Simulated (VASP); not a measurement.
A convergence study with VASP on BP (space group no. 216 when undisturbed): a few settings are varied, all else stays as given below, so the limit is that of these other settings. One atom is moved off its site, so that forces are finite.

```xyz
2
Lattice="0.0000 2.2814 2.2814 2.2814 0.0000 2.2814 2.2814 2.2814 0.0000" Properties=species:S:1:pos:R:3 pbc="T T T"
B      0.0289     0.0289     0.0289
P      1.1407     1.1407     1.1407
```

The numbers are results of PBE GGA, VASP's PBE PAW potentials (set 64) (plane waves; VASP 6.6.1), not measurements. The last row used: 400 eV cut-off, 9×9×9 Γ-centred mesh, Fermi-Dirac smearing of 0.020 eV, potentials B P.

E is the energy extrapolated to zero smearing (the mean of the free energy and the energy without the entropy term), not the free energy. Gaps are read on the run's mesh, which can miss a band edge.

| setting | E (eV/atom) | pressure (GPa) | gap on the mesh (eV) | irreducible k-points |
|---|---|---|---|---|
| SIGMA = 1.0 | -6.3271 | 0.70 | 1.084 | 85 |
| SIGMA = 0.5 | -6.4370 | -1.47 | 1.048 | 85 |
| SIGMA = 0.2 | -6.4517 | -1.47 | 1.037 | 85 |
| SIGMA = 0.1 | … | -1.46 | 1.036 | 85 |
| SIGMA = 0.02 | … | -1.46 | 1.036 | 85 |

Task: Fill in the missing entries.

Result: 
- SIGMA = 0.1, E (eV/atom): -6.4521
- SIGMA = 0.02, E (eV/atom): -6.4522

Left out are rungs that failed or repeat a setting and relaxations that didn't move; long series are thinned to 24 rows.

The structure is a typed BP crystal (space group no. 216). The cell was not relaxed at this level, it is distorted from the ideal structure.
